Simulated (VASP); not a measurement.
A run of VASP 6.6.1 is set up as follows.

File INCAR:

```
PREC     = Accurate       # precision mode
ENCUT    = 520            # plane-wave cutoff, eV
EDIFF    = 1E-7           # SCF threshold, eV
ISMEAR   = 0              # smearing method
SIGMA    = 0.1            # smearing width, eV
LREAL    = F              # projectors in reciprocal space
LASPH    = T              # aspherical terms in the spheres
NELM     = 100            # most SCF steps
ALGO     = Normal         # electronic algorithm
ISIF     = 2              # what is computed and relaxed
LWAVE    = F              # write WAVECAR
LCHARG   = T              # write CHGCAR
GGA      = PE             # functional
LELF     = T              # ELF
LVHAR    = T            
NBANDS   = 8              # bands
```

The input KPOINTS:

```
regular mesh
0
Gamma
  20 20 20
```

Contents of POSCAR:

```
Li
1.0
    2.7292649834      0.0000000000      0.0000000000
    0.0000000000      2.7292649834      0.0000000000
    0.0000000000      0.0000000000      2.7292649834
Li
1
Direct
    0.0000000000      0.0000000000      0.0000000000
```

Potentials or basis: VASP PAW PBE potentials, release 64 (Li_sv).

Command:

```bash
$ cat potpaw_PBE.64/Li_sv/POTCAR > POTCAR
$ mpirun -np 1 vasp_std > vasp.out
```

(1) Predict the band gap on the k mesh.

Answers

(1) none (metal or under the smearing width).

The PBE single point behind this took 41 s of wall time on one MPI rank of Intel Xeon 6975P-C. The host was shared, so the time is rough.
